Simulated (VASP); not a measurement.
Calculation: r2SCAN meta-GGA, VASP's PBE PAW potentials (set 64) (plane waves; VASP 6.6.1).

The input files of a VASP run:

### KPOINTS
```
Automatic mesh
0
Gamma
5 5 8
0 0 0
```

### INCAR
```
# general
SYSTEM  = GePd2
PREC    = Accurate
ENCUT   = 400
LREAL   = .FALSE.
LASPH   = .TRUE.

# electronic loop
EDIFF   = 1E-6
NELM    = 100
ALGO    = Normal
LMAXMIX = 4
LMIXTAU = .TRUE.

# smearing
ISMEAR  = 1
SIGMA   = 0.1

# functional
METAGGA = R2SCAN

# ions
IBRION  = 2
NSW     = 60
ISIF    = 3
EDIFFG  = -0.02

# output
LWAVE   = .FALSE.
LCHARG  = .FALSE.
```

File POSCAR:
```
GePd2
1.0
  6.6928584511   0.0000000000   0.0000000000
 -3.3464292256   5.7961858700   0.0000000000
  0.0000000000   0.0000000000   3.4895007308
Pd Ge
6 3
Direct
  0.2669167988   0.0000000000   1.0000000000
  1.0000000000   0.2669167988   0.0000000000
  0.7330832012   0.7330832012   1.0000000000
  0.6069553153   0.0000000000   0.5000000000
  1.0000000000   0.6069553152   0.5000000000
  0.3930446847   0.3930446848   0.5000000000
  0.0000000000   0.0000000000   0.5000000000
  0.3333330000   0.6666670000   0.0000000000
  0.6666670000   0.3333330000   0.0000000000
```

POTCAR, in this order: Pd Ge_d (PBE.64 set). Program: vasp_std.

The resulting files:

### OSZICAR
```
       N       E                     dE             d eps       ncg     rms          rms(c)
DAV:   1     0.103070383935E+04    0.10307E+04   -0.39701E+04  4102   0.348E+03
DAV:   2    -0.336887415434E+01   -0.10341E+04   -0.99532E+03  3082   0.961E+02
DAV:   3    -0.193485936302E+03   -0.19012E+03   -0.18011E+03  3241   0.212E+02
DAV:   4    -0.206325469679E+03   -0.12840E+02   -0.12656E+02  3540   0.678E+01
DAV:   5    -0.206708647131E+03   -0.38318E+00   -0.38256E+00  3424   0.117E+01    0.209E+01
DAV:   6    -0.188929032512E+03    0.17780E+02   -0.21921E+01  3195   0.272E+01    0.949E+00
DAV:   7    -0.183967452104E+03    0.49616E+01   -0.17182E+00  3317   0.922E+00    0.513E+00
DAV:   8    -0.183989004660E+03   -0.21553E-01   -0.78770E-01  3288   0.476E+00    0.237E+00
DAV:   9    -0.183787105949E+03    0.20190E+00   -0.55900E-01  3110   0.396E+00    0.551E-01
DAV:  10    -0.183985859608E+03   -0.19875E+00   -0.64009E-02  3421   0.153E+00    0.169E-01
DAV:  11    -0.184003965909E+03   -0.18106E-01   -0.18289E-01  3143   0.184E+00    0.455E-01
DAV:  12    -0.184053601248E+03   -0.49635E-01   -0.25284E-02  3138   0.712E-01    0.228E-01
DAV:  13    -0.184053456500E+03    0.14475E-03   -0.94661E-04  3442   0.175E-01    0.149E-01
DAV:  14    -0.184053372384E+03    0.84116E-04   -0.51837E-04  3288   0.149E-01    0.699E-02
DAV:  15    -0.184056418862E+03   -0.30465E-02   -0.17894E-03  3186   0.178E-01    0.202E-02
DAV:  16    -0.184056612412E+03   -0.19355E-03   -0.96646E-05  3425   0.514E-02    0.149E-02
DAV:  17    -0.184056663567E+03   -0.51155E-04   -0.35789E-05  3049   0.274E-02    0.108E-02
DAV:  18    -0.184056665963E+03   -0.23951E-05   -0.98130E-06  3046   0.203E-02    0.206E-03
DAV:  19    -0.184056665081E+03    0.88168E-06   -0.79244E-07  1800   0.663E-03
   1 F= -.18405667E+03 E0= -.18405644E+03  d E =-.184057E+03
       N       E                     dE             d eps       ncg     rms          rms(c)
DAV:   1    -0.184056793519E+03   -0.12756E-03   -0.41522E-02  3251   0.795E-01    0.840E-02
DAV:   2    -0.184056783639E+03    0.98806E-05   -0.10901E-03  3925   0.211E-01    0.460E-02
DAV:   3    -0.184056777053E+03    0.65854E-05   -0.11853E-04  3344   0.620E-02    0.234E-02
DAV:   4    -0.184056758963E+03    0.18090E-04   -0.91033E-05  3397   0.501E-02    0.899E-03
DAV:   5    -0.184056779204E+03   -0.20241E-04   -0.23012E-05  3156   0.279E-02    0.524E-03
DAV:   6    -0.184056779331E+03   -0.12649E-06   -0.24515E-06  2757   0.980E-03
   2 F= -.18405678E+03 E0= -.18405657E+03  d E =-.114250E-03
```

OUTCAR:
```
------------------------ aborting loop because EDIFF is reached ----------------------------------------
  FORCE on cell =-STRESS in cart. coord.  units (eV):
  Direction    XX          YY          ZZ          XY          YZ          ZX
  --------------------------------------------------------------------------------------
  Total       -0.0500043     -0.0500043      0.0284834      0.0000000     -0.0000000      0.0000000
  in kB       -0.5917605     -0.5917606      0.3370779      0.0000000     -0.0000000      0.0000000
  external PRESSURE =      -0.2821477 kB  Pullay stress =       0.0000000 kB
  volume of cell :      135.39
      direct lattice vectors                 reciprocal lattice vectors
     6.691738290  0.000000000  0.000000000     0.149438002  0.086278064 -0.000000000
    -3.345869145  5.795215782 -0.000000000    -0.000000000  0.172556129  0.000000000
     0.000000000 -0.000000000  3.491110373    -0.000000000  0.000000000  0.286441817
 POSITION                                       TOTAL-FORCE (eV/Angst)
 -----------------------------------------------------------------------------------
      1.78704      0.00000      3.49111         0.001479      0.000000      0.000000
      5.79822      1.54762      3.49111        -0.000739      0.001281     -0.000000
      2.45235      4.24760      3.49111        -0.000739     -0.001281      0.000000
      4.06055      0.00000      1.74556        -0.009829     -0.000000      0.000000
     -2.03027      3.51654      1.74556         0.004914     -0.008512      0.000000
      1.31560      2.27868      1.74556         0.004914      0.008512     -0.000000
      0.00000     -0.00000      1.74556        -0.000000     -0.000000      0.000000
     -0.00000      3.86348      3.49111        -0.000000     -0.000000      0.000000
      3.34587      1.93174      3.49111        -0.000000     -0.000000      0.000000
 -----------------------------------------------------------------------------------
    total drift:                                0.000087      0.000155     -0.000001
  FREE ENERGIE OF THE ION-ELECTRON SYSTEM (eV)
  ---------------------------------------------------
  free  energy   TOTEN  =      -184.0567793308 eV

  energy  without entropy=     -184.0561443701  energy(sigma->0) =     -184.05656768

 reached required accuracy - stopping structural energy minimisation
```
(Selected blocks of OUTCAR.)

File CONTCAR:
```
GePd2
   1.00000000000000
     6.6917382899331317    0.0000000000000097    0.0000000000000000
    -3.3458691450165490    5.7952157817585501   -0.0000000000000000
     0.0000000000000000   -0.0000000000000000    3.4911103729280129
  Pd              Ge
     6     3
Direct
     0.2670509768320596    0.0000000000000000    1.0000000000000000
     1.0000000000000000    0.2670509768320596    1.0000000000000000
     0.7329490231679404    0.7329490231679404    1.0000000000000000
     0.6068000171092460    0.0000000000000000    0.5000000000000000
     0.0000000000000000    0.6068000170092442    0.5000000000000000
     0.3931999828907540    0.3931999829907558    0.5000000000000000
     0.0000000000000000    0.0000000000000000    0.5000000000000000
     0.3333330000000032    0.6666669999999968    1.0000000000000000
     0.6666669999999968    0.3333330000000032    1.0000000000000000
```

File OUTCAR:
```
 val. band max:        9.5329859290   @ k =   0.2000   0.2000   0.1250

 cond. band min:       9.6109160622   @ k =   0.4000   0.2000   0.2500


 Fermi energy:         9.5825523214

 k-point     1 :       0.0000    0.0000    0.0000
  band No.  band energies     occupation
      1     -15.8943      2.00000
      2     -15.8894      2.00000
      3     -15.8687      2.00000
      4     -15.8687      2.00000
      5     -15.8661      2.00000
      6     -15.8661      2.00000
      7     -15.8480      2.00000
      8     -15.8475      2.00000
      9     -15.8475      2.00000
     10     -15.8451      2.00000
     11     -15.8451      2.00000
     12     -15.8414      2.00000
     13     -15.8414      2.00000
     14     -15.8177      2.00000
     15     -15.8177      2.00000
     16      -2.2608      2.00000
     17      -0.6327      2.00000
     18      -0.1680      2.00000
     19       3.7058      2.00000
     20       3.7058      2.00000
     21       4.0420      2.00000
     22       4.0420      2.00000
     23       4.3384      2.00000
     24       4.6822      2.00000
     25       4.8689      2.00000
     26       4.9084      2.00000
     27       4.9084      2.00000
     28       5.7053      2.00000
     29       5.7054      2.00000
     30       5.7149      2.00000
     31       5.7150      2.00000
     32       5.9850      2.00000
     33       6.1296      2.00000
     34       6.1296      2.00000
     35       6.2370      2.00000
     36       6.2371      2.00000
     37       6.7641      2.00000
     38       6.7642      2.00000
     39       6.8905      2.00000
     40       6.8906      2.00000
     41       7.1557      2.00000
     42       7.2696      2.00000
     43       7.6573      2.00000
     44       7.6573      2.00000
     45       7.7812      2.00000
     46       7.8131      2.00000
     47       7.9008      2.00000
     48       7.9879      2.00000
     49       8.0365      2.00000
     50       8.0366      2.00000
     51       8.2174      2.00000
...
```

The structure was generated: GePd2 was put into the Fe2P type (P-62m), which need not be its known phase. This run relaxes it. The result is a metal: the printed "val. band max" and "cond. band min" are only the levels on the k-mesh nearest the Fermi energy, not the edges of a gap. Symmetry was kept, so distortions that lower it aren't found. The start is the result of an earlier pass.
